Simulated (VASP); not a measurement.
# A VASP study of SnSe (PBE): structure first, properties next, part 2 of 9

How well does PBE reproduce what experiment finds for SnSe? The cell is relaxed first, and properties follow on it. The start is a cell from a database of measured crystal structures.

VASP 6.6.1, plane waves and PAW; the level of theory is named at each step.

So far, gap on the k-mesh (eV): step 2 (relaxing cell and atoms (PBE)) 0.618.

The database entry behind the starting cell differs from later determinations by our own check (an axis about 0.9 % long against later determinations), so it need not match the best structure at ambient conditions.

**3. Second relaxation**

Level of this step: PBE; plane waves and PAW (Sn_d, Se) (VASP).

A relaxation keeps the plane waves of the cell it began with, so it is repeated from the new cell, on a basis made for it.

INCAR

```
SYSTEM = SnSe
PREC = Accurate
ENCUT = 400
EDIFF = 1E-06
NELM = 100
ISMEAR = 0
SIGMA = 0.05
LREAL = .FALSE.
ALGO = Normal
GGA = PE
NBANDS = 49
LORBIT = 11
LWAVE = .FALSE.
LCHARG = .FALSE.
KPAR = 4
IBRION = 2
NSW = 60
ISIF = 3
EDIFFG = -0.01
```

POSCAR

```
SnSe
1.0
   11.7705572083      0.0000000000      0.0000000000
    0.0000000000      4.2084441490      0.0000000000
    0.0000000000      0.0000000000      4.5518885864
Sn Se
4 4
Direct
    0.1208318900      0.2500000000      0.1143766149
    0.3791681100      0.7500000000      0.6143766149
    0.6208318900      0.2500000000      0.3856233851
    0.8791681100      0.7500000000      0.8856233851
    0.3550258800      0.2500000000      0.0228914669
    0.1449741200      0.7500000000      0.5228914669
    0.8550258800      0.2500000000      0.4771085331
    0.6449741200      0.7500000000      0.9771085331
```

KPOINTS

```
Automatic mesh
0
Gamma
3 6 6
0 0 0
```

The projector-augmented-wave data sets are Sn_d and Se (PBE family, release 64).

The run is started by

```console
$ mpirun -np 4 vasp_std
```

The log of the run:

```text
[... set-up lines as in an earlier step ...]
 entering main loop
       N       E                     dE             d eps       ncg     rms          rms(c)
DAV:   1     0.782566689878E+03    0.78257E+03   -0.32096E+04  3330   0.176E+03
DAV:   2     0.969125688576E+02   -0.68565E+03   -0.66441E+03  3168   0.515E+02
DAV:   3    -0.257953187813E+02   -0.12271E+03   -0.11755E+03  3832   0.186E+02
DAV:   4    -0.334406962440E+02   -0.76454E+01   -0.75515E+01  3679   0.485E+01
DAV:   5    -0.336893440325E+02   -0.24865E+00   -0.24818E+00  3788   0.918E+00    0.622E+00
DAV:   6    -0.328861308944E+02    0.80321E+00   -0.15370E+00  4306   0.580E+00    0.387E+00
DAV:   7    -0.328861153417E+02    0.15553E-04   -0.57103E-01  3985   0.251E+00    0.159E+00
DAV:   8    -0.328853739751E+02    0.74137E-03   -0.52409E-02  4081   0.145E+00    0.338E-01
DAV:   9    -0.328855598699E+02   -0.18589E-03   -0.75510E-03  3883   0.566E-01    0.114E-01
DAV:  10    -0.328857295044E+02   -0.16963E-03   -0.90323E-04  3812   0.136E-01    0.616E-02
DAV:  11    -0.328858053144E+02   -0.75810E-04   -0.23880E-04  4151   0.835E-02    0.183E-02
DAV:  12    -0.328857946475E+02    0.10667E-04   -0.31499E-05  3865   0.287E-02    0.665E-03
DAV:  13    -0.328857955286E+02   -0.88106E-06   -0.54989E-06  3016   0.100E-02
   1 F= -.32885796E+02 E0= -.32885796E+02  d E =-.328858E+02
 curvature:   0.00 expect dE= 0.000E+00 dE for cont linesearch  0.000E+00
 trial: gam= 0.00000 g(F)=  0.233E-04 g(S)=  0.955E-04 ort = 0.000E+00 (trialstep = 0.100E+01)
 search vector abs. value=  0.119E-03
 bond charge predicted
       N       E                     dE             d eps       ncg     rms          rms(c)
DAV:   1    -0.328869599470E+02   -0.11653E-02   -0.28667E-02  4114   0.154E+00    0.191E-01
DAV:   2    -0.328860994608E+02    0.86049E-03   -0.21892E-03  3944   0.426E-01    0.811E-02
DAV:   3    -0.328858915852E+02    0.20788E-03   -0.74335E-04  4137   0.229E-01    0.197E-02
DAV:   4    -0.328858767787E+02    0.14807E-04   -0.40367E-05  3580   0.386E-02    0.939E-03
DAV:   5    -0.328858721593E+02    0.46194E-05   -0.45127E-06  3116   0.137E-02    0.388E-03
DAV:   6    -0.328858715488E+02    0.61049E-06   -0.77852E-07  1868   0.793E-03
   2 F= -.32885872E+02 E0= -.32885872E+02  d E =-.760202E-04
[...]
3 F= -.32885869E+02 E0= -.32885869E+02  d E =-.734450E-04
[...]
4 F= -.32885871E+02 E0= -.32885871E+02  d E =-.757421E-04
[...]
5 F= -.32885910E+02 E0= -.32885910E+02  d E =-.392022E-04
 trial-energy change:   -0.000039  1 .order   -0.000039   -0.000045   -0.000033
 step:   3.8781(harm=  3.8781)  dis= 0.00288  next Energy=   -32.885956 (dE=-0.847E-04)
 bond charge predicted
       N       E                     dE             d eps       ncg     rms          rms(c)
DAV:   1    -0.328863343685E+02   -0.42373E-03   -0.10610E-01  4418   0.154E+00    0.123E-01
DAV:   2    -0.328860817052E+02    0.25266E-03   -0.20471E-03  4113   0.354E-01    0.570E-02
DAV:   3    -0.328859803455E+02    0.10136E-03   -0.34627E-04  4020   0.148E-01    0.167E-02
DAV:   4    -0.328859732612E+02    0.70843E-05   -0.31580E-05  3458   0.378E-02    0.890E-03
DAV:   5    -0.328859691670E+02    0.40942E-05   -0.29696E-06  2542   0.126E-02    0.257E-03
DAV:   6    -0.328859687111E+02    0.45594E-06   -0.13018E-06  1670   0.108E-02
   6 F= -.32885969E+02 E0= -.32885969E+02  d E =-.974404E-04
 curvature:  -2.94 expect dE=-0.141E-03 dE for cont linesearch -0.237E-05
 trial: gam= 0.49913 g(F)=  0.995E-05 g(S)=  0.382E-04 ort = 0.730E-05 (trialstep = 0.148E+01)
 search vector abs. value=  0.719E-04
 reached required accuracy - stopping structural energy minimisation
```

The job ended after 5.6 min (4 MPI ranks of AMD EPYC 7R43, shared host; peak memory 1.4 GiB).

Parts of OUTCAR (step 3):

```text
  LATTYP: Found a simple orthorhombic cell.
 ALAT       =     4.2084441490
 B/A-ratio  =     1.0816084104
 C/A-ratio  =     2.7968904402

 Found     32 irreducible k-points:

   ENCUT  =  400.0 eV  29.40 Ry    5.42 a.u.  19.19  6.86  7.42*2*pi/ulx,y,z

   NELECT =      80.0000    total number of electrons

 E-fermi :   5.0938

 k-point     1 :       0.0000    0.0000    0.0000
  band No.  band energies     occupation
    ...
     36       3.0676      2.00000
     37       3.3395      2.00000
     38       3.6879      2.00000
     39       4.1797      2.00000
     40       4.3639      2.00000
     41       5.6193      0.00000
     42       7.5953      0.00000
     43       7.7843      0.00000
     44       7.8374      0.00000
     45       8.0430      0.00000
    ...

 k-point     2 :       0.3333    0.0000    0.0000
  band No.  band energies     occupation
    ...
     36       2.9614      2.00000
     37       3.0560      2.00000
     38       3.2279      2.00000
     39       4.2657      2.00000
     40       4.3568      2.00000
     41       6.6322      0.00000
     42       7.4641      0.00000
     43       7.5558      0.00000
     44       7.7943      0.00000
     45       8.3432      0.00000
    ...

  Total        0.0389877     -0.0437848     -0.0537985      0.0000000      0.0000000      0.0000000
  in kB        0.2763019     -0.3102982     -0.3812643      0.0000000      0.0000000      0.0000000
  external PRESSURE =      -0.1384202 kB  Pullay stress =       0.0000000 kB

  energy-cutoff  :      400.00
  volume of cell :      226.08
      direct lattice vectors                 reciprocal lattice vectors
    11.783370246  0.000000000  0.000000000     0.084865364  0.000000000  0.000000000
     0.000000000  4.209822807 -0.000000000     0.000000000  0.237539689 -0.000000000
     0.000000000  0.000000000  4.557441823     0.000000000  0.000000000  0.219421342

 POSITION                                       TOTAL-FORCE (eV/Angst)
 -----------------------------------------------------------------------------------
      1.42702      1.05246      0.52117         0.003700      0.000000      0.005349
      4.46467      3.15737      2.79989        -0.003700      0.000000      0.005349
      7.31870      1.05246      1.75755         0.003700     -0.000000     -0.005349
     10.35635      3.15737      4.03627        -0.003700     -0.000000     -0.005349
      4.18204      1.05246      0.10566         0.002160     -0.000000     -0.002140
      1.70965      3.15737      2.38438        -0.002160     -0.000000     -0.002140
     10.07372      1.05246      2.17306         0.002160      0.000000      0.002140
      7.60133      3.15737      4.45179        -0.002160      0.000000      0.002140
 -----------------------------------------------------------------------------------
    total drift:                                0.000000      0.000000     -0.000000

  FREE ENERGIE OF THE ION-ELECTRON SYSTEM (eV)
  ---------------------------------------------------
  free  energy   TOTEN  =       -32.8859687111 eV

  energy  without entropy=      -32.8859687111  energy(sigma->0) =      -32.88596871

 total charge
# of ion       s       p       d       tot
------------------------------------------
    1        1.351   0.727   9.986  12.064
    2        1.351   0.727   9.986  12.064
    3        1.351   0.727   9.986  12.064
    4        1.351   0.727   9.986  12.064
    5        1.472   2.314   0.022   3.808
    6        1.472   2.314   0.022   3.808
    7        1.472   2.314   0.022   3.808
    8        1.472   2.314   0.022   3.808
--------------------------------------------------
tot         11.291  12.164  40.033  63.488

[... 6 parts as in an earlier step ...]

[... 6 further parts left out ...]
```

The steps of the relaxation:

| step | energy less that of the first step (eV) | largest force (eV/Å) | pressure (GPa) | volume (Å³) |
| --- | --- | --- | --- | --- |
| 1 | 0.0000 | 0.0085 | 0.05 | 225.48 |
| 2 | -0.0001 | 0.0105 | 0.01 | 225.77 |
| 3 | -0.0001 | 0.0131 | -0.02 | 225.88 |
| 4 | -0.0001 | 0.0131 | -0.01 | 225.83 |
| 5 | -0.0001 | 0.0103 | -0.01 | 225.90 |
| 6 | -0.0002 | 0.0065 | -0.01 | 226.08 |

| conventional cell, symmetrised | before | after | change |
| --- | --- | --- | --- |
| a (Å) | 11.771 | 11.783 | +0.1 % |
| b (Å) | 4.208 | 4.210 | +0.0 % |
| c (Å) | 4.552 | 4.557 | +0.1 % |
| volume (Å³/atom) | 28.19 | 28.26 | +0.3 % |

Final coordinates:

```
Sn Se
1.0
    11.78337    0.00000    0.00000
     0.00000    4.20982    0.00000
     0.00000    0.00000    4.55744
Sn Se
4 4
Cartesian
  1.4270 1.0525 0.5212
  4.4647 3.1574 2.7999
  7.3187 1.0525 1.7575
  10.3564 3.1574 4.0363
  4.1820 1.0525 0.1057
  1.7096 3.1574 2.3844
  10.0737 1.0525 2.1731
  7.6013 3.1574 4.4518
```

This step gave:

| Property | Result |
| --- | --- |
| free energy (TOTEN) | -32.89 eV |
| Fermi energy | 5.094 eV |
| pressure | -0.01384 GPa |
| SCF cycles over all ionic steps | 41 |
| gap on the k-mesh | 0.6222 eV |
| least direct gap on the k-mesh | 0.8526 eV |

It ends with a largest force of 0.007 eV/Å and a pressure of -0.01 GPa.

**4. Single point with fields (PBE)**

The relaxed cell gets a fresh self-consistent run, on a basis set for its own volume, to fix the density and to check the remaining stress.

INCAR: that of step 3 with these lines changed.

```diff
@@ -13,7 +13,5 @@
 LWAVE = .FALSE.
-LCHARG = .FALSE.
-KPAR = 4
-IBRION = 2
-NSW = 60
-ISIF = 3
-EDIFFG = -0.01
+LCHARG = .TRUE.
+ISIF = 2
+LELF = .TRUE.
+LVHAR = .TRUE.
```

POSCAR

```
SnSe
1.0
   11.7833702455      0.0000000000      0.0000000000
    0.0000000000      4.2098228074      0.0000000000
    0.0000000000      0.0000000000      4.5574418233
Sn Se
4 4
Direct
    0.1211042411      0.2500000000      0.1143565920
    0.3788957589      0.7500000000      0.6143565920
    0.6211042411      0.2500000000      0.3856434080
    0.8788957589      0.7500000000      0.8856434080
    0.3549099426      0.2500000000      0.0231832768
    0.1450900574      0.7500000000      0.5231832768
    0.8549099426      0.2500000000      0.4768167232
    0.6450900574      0.7500000000      0.9768167232
```

KPOINTS is that of step 3.

The run is started by

```console
$ mpirun -np 4 vasp_std
```

The log of the run:

```text
[banner, memory and clock lines left out]
running    4 mpi-ranks, on    1 nodes
 distrk:  each k-point on    4 cores,    1 groups
 distr:  one band on    1 cores,    4 groups

 POSCAR found type information on POSCAR SnSe
 POSCAR found :  2 types and       8 ions
 LDA part: xc-table for (Slater+PW92), standard interpolation
|                                                                             |
|           W    W    AA    RRRRR   N    N  II  N    N   GGGG   !!!           |
|           W    W   A  A   R    R  NN   N  II  NN   N  G    G  !!!           |
|           W    W  A    A  R    R  N N  N  II  N N  N  G       !!!           |
|           W WW W  AAAAAA  RRRRR   N  N N  II  N  N N  G  GGG   !            |
|           WW  WW  A    A  R   R   N   NN  II  N   NN  G    G                |
|           W    W  A    A  R    R  N    N  II  N    N   GGGG   !!!           |
|                                                                             |
|     The number of bands has been changed from the values supplied in        |
|     The orbitals not found in the WAVECAR file will be initialized with     |
|     random numbers, which is usually adequate. For correlated               |
|     calculations, however, you should redo the groundstate calculation.     |
|     I found NBANDS = 49. Now, NBANDS = 52.                                  |
|                                                                             |

 POSCAR, INCAR and KPOINTS ok, starting setup
 FFT: planning ... GRIDC
 FFT: planning ... GRID_SOFT
 FFT: planning ... GRID
 WAVECAR not read
 entering main loop
       N       E                     dE             d eps       ncg     rms          rms(c)
DAV:   1     0.782720656495E+03    0.78272E+03   -0.31717E+04  3572   0.166E+03
DAV:   2     0.993488442750E+02   -0.68337E+03   -0.65732E+03  3384   0.489E+02
DAV:   3    -0.250857422843E+02   -0.12443E+03   -0.11826E+03  3964   0.180E+02
DAV:   4    -0.334367658083E+02   -0.83510E+01   -0.82128E+01  3832   0.480E+01
DAV:   5    -0.336926264846E+02   -0.25586E+00   -0.25464E+00  3908   0.907E+00    0.622E+00
DAV:   6    -0.328854792614E+02    0.80715E+00   -0.11125E+00  4500   0.549E+00    0.385E+00
DAV:   7    -0.328864811247E+02   -0.10019E-02   -0.53858E-01  4208   0.239E+00    0.162E+00
DAV:   8    -0.328856839868E+02    0.79714E-03   -0.42399E-02  4140   0.135E+00    0.366E-01
DAV:   9    -0.328859195046E+02   -0.23552E-03   -0.62518E-03  4008   0.525E-01    0.121E-01
DAV:  10    -0.328861027949E+02   -0.18329E-03   -0.94276E-04  3808   0.133E-01    0.600E-02
DAV:  11    -0.328861792827E+02   -0.76488E-04   -0.19840E-04  4352   0.776E-02    0.202E-02
DAV:  12    -0.328861689001E+02    0.10383E-04   -0.23001E-05  3744   0.250E-02    0.723E-03
DAV:  13    -0.328861695322E+02   -0.63214E-06   -0.56342E-06  3124   0.906E-03
   1 F= -.32886170E+02 E0= -.32886170E+02  d E =-.208396E-11
```

The job ended after 2 min (4 MPI ranks; peak memory 0.67 GiB).

From OUTCAR (step 4):

```text
  LATTYP: Found a simple orthorhombic cell.
 ALAT       =     4.2098228074
 B/A-ratio  =     1.0825733129
 C/A-ratio  =     2.7990181023

 Found     32 irreducible k-points:

   k-points           NKPTS =     32   k-points in BZ     NKDIM =     32   number of bands    NBANDS=     52

   ENCUT  =  400.0 eV  29.40 Ry    5.42 a.u.  19.22  6.87  7.43*2*pi/ulx,y,z

   NELECT =      80.0000    total number of electrons

 E-fermi :   5.0373

 k-point     1 :       0.0000    0.0000    0.0000
  band No.  band energies     occupation
    ...
     36       3.0675      2.00000
     37       3.3395      2.00000
     38       3.6879      2.00000
     39       4.1797      2.00000
     40       4.3639      2.00000
     41       5.6193      0.00000
     42       7.5953      0.00000
     43       7.7842      0.00000
     44       7.8373      0.00000
     45       8.0430      0.00000
    ...

 k-point     2 :       0.3333    0.0000    0.0000
  band No.  band energies     occupation
    ...
     36       2.9614      2.00000
     37       3.0560      2.00000
     38       3.2279      2.00000
     39       4.2656      2.00000
     40       4.3568      2.00000
     41       6.6322      0.00000
     42       7.4640      0.00000
     43       7.5557      0.00000
     44       7.7942      0.00000
     45       8.3433      0.00000
    ...

  Total        0.0165374     -0.0658363     -0.0757799      0.0000000     -0.0000000      0.0000000
  in kB        0.1171987     -0.4665753     -0.5370444      0.0000000     -0.0000000      0.0000000
  external PRESSURE =      -0.2954737 kB  Pullay stress =       0.0000000 kB

  energy-cutoff  :      400.00
  volume of cell :      226.08
      direct lattice vectors                 reciprocal lattice vectors
    11.783370246  0.000000000  0.000000000     0.084865364  0.000000000  0.000000000
     0.000000000  4.209822807  0.000000000     0.000000000  0.237539689  0.000000000
     0.000000000  0.000000000  4.557441823     0.000000000  0.000000000  0.219421342

 POSITION                                       TOTAL-FORCE (eV/Angst)
 -----------------------------------------------------------------------------------
      1.42702      1.05246      0.52117         0.004533     -0.000000      0.005191
      4.46467      3.15737      2.79989        -0.004533      0.000000      0.005191
      7.31870      1.05246      1.75755         0.004533     -0.000000     -0.005191
     10.35635      3.15737      4.03627        -0.004533      0.000000     -0.005191
      4.18204      1.05246      0.10566         0.002197     -0.000000     -0.002108
      1.70965      3.15737      2.38438        -0.002197      0.000000     -0.002108
     10.07372      1.05246      2.17306         0.002197      0.000000      0.002108
      7.60133      3.15737      4.45179        -0.002197      0.000000      0.002108
 -----------------------------------------------------------------------------------
    total drift:                               -0.000000      0.000000      0.000000

  FREE ENERGIE OF THE ION-ELECTRON SYSTEM (eV)
  ---------------------------------------------------
  free  energy   TOTEN  =       -32.8861695322 eV

  energy  without entropy=      -32.8861695322  energy(sigma->0) =      -32.88616953

[... 6 parts as in an earlier step ...]

[... 5 further parts left out ...]
```

Numbers from this step:

* SCF cycles: 13
* bands: 52
* Fermi energy: 5.037 eV
* pressure: -0.02955 GPa

Valence electrons inside each PAW sphere by angular momentum. Sphere charges, by row:

| atom | s (e) | p (e) | d (e) | tot (e) |
| --- | --- | --- | --- | --- |
| Sn1 | 1.351 | 0.727 | 9.986 | 12.06 |
| Sn2 | 1.351 | 0.727 | 9.986 | 12.06 |
| Sn3 | 1.351 | 0.727 | 9.986 | 12.06 |
| Sn4 | 1.351 | 0.727 | 9.986 | 12.06 |
| Se5 | 1.472 | 2.314 | 0.022 | 3.808 |
| Se6 | 1.472 | 2.314 | 0.022 | 3.808 |
| Se7 | 1.472 | 2.314 | 0.022 | 3.808 |
| Se8 | 1.472 | 2.314 | 0.022 | 3.808 |

ELF in the ac plane at fractional y = 0.250, with atoms of Sn and Se within 0.2 Å of it. It is the smooth field of the valence electrons, not physical close to the nuclei.

Ten even steps from '0' (0.02) to '9' (0.89), each cell a mean:
```
565544336987899720000000000000001
255543225789997410000000001222100
012321002578764100011100024665410
000000000134431002444321257898751
000000000001100025655432479889974
100000000000000036643343589768995
101111100000000145522134589768995
122332111234431135522123489999983
234333323578985223431233358999851
354111335899999512343331125676421
553131347998899720122211001221102
565212447985699830001100000000002
```
Columns run along a (11.8 Å), rows up along c (4.6 Å). Atoms in or near the plane, at fractional coordinates: Sn at (0.12, 0.11), Sn at (0.62, 0.39), Se at (0.35, 0.02), Se at (0.85, 0.48).

Electrostatic potential energy in the ac plane at fractional y = 0.250, with atoms of Sn and Se within 0.2 Å of it. With pseudopotentials it is smooth inside the atoms' cores, unlike the true potential.

Ten even steps from '0' (-82 eV) to '9' (4 eV), each cell a mean:
```
997556899844448999999999999999999
999999999986689999999999999999999
999999999999999999999999999999999
999999999999999999999999999888999
999999999999999999987789997545799
999999999999999999742258985464599
999999999999999999500027985464599
999888999999999998500027997445799
996435899999999999731148999878999
973001589976679999976689999999999
972000489844448999999999999999999
984001699746647999999999999999999
```
Columns run along a (11.8 Å; values clipped at the 3rd and 97th percentile), rows up along c (4.6 Å). Atoms in or near the plane, at fractional coordinates: Sn at (0.12, 0.11), Sn at (0.62, 0.39), Se at (0.35, 0.02), Se at (0.85, 0.48).

Valence density in the ac plane at fractional y = 0.250, with atoms of Sn and Se within 0.2 Å of it. It is the smooth field of the valence electrons, not physical close to the nuclei.

Ten steps, logarithmic in the rise over the least value, from '0' (0 e/Å³) to '9' (11 e/Å³), each cell a mean:
```
123554222343343200000000000000000
011222111234432100000000000000000
000000000122221000000000001122100
000000000011110000011110112333210
000000000000000001233321123444321
000000000000000002367752234313431
000111000000000012589973234313431
012232100011110012589973234444421
124665311122321112468752122333211
136897522334442111234421111121100
147998533443343210011110000000000
136887423441144200000000000000000
```
Columns run along a (11.8 Å), rows up along c (4.6 Å). Atoms in or near the plane, at fractional coordinates: Sn at (0.12, 0.11), Sn at (0.62, 0.39), Se at (0.35, 0.02), Se at (0.85, 0.48).

In this run the pressure is -0.03 GPa, small enough to go on.

(Part 2 of 9 ends here.)

[Lines on the potential files, build, host, timing and source positions are cut from VASP's logs without a mark.]

[Logs are printed without paths, hosts, clocks, repeated set-up lines and the standing remarks that a program may print on its own settings, such as how far it seeks lower states.]

[Hosts, paths, dates, database ids (printed as entryN), source tags and the programs' standing remarks are cut or masked in the printed files.]

[A measured line is paired with the nearest computed mode of its activity, which favours agreement.]

[In band tables of VASP the shares of atoms and orbitals are scaled to a sum of 1 inside the atoms' spheres.]
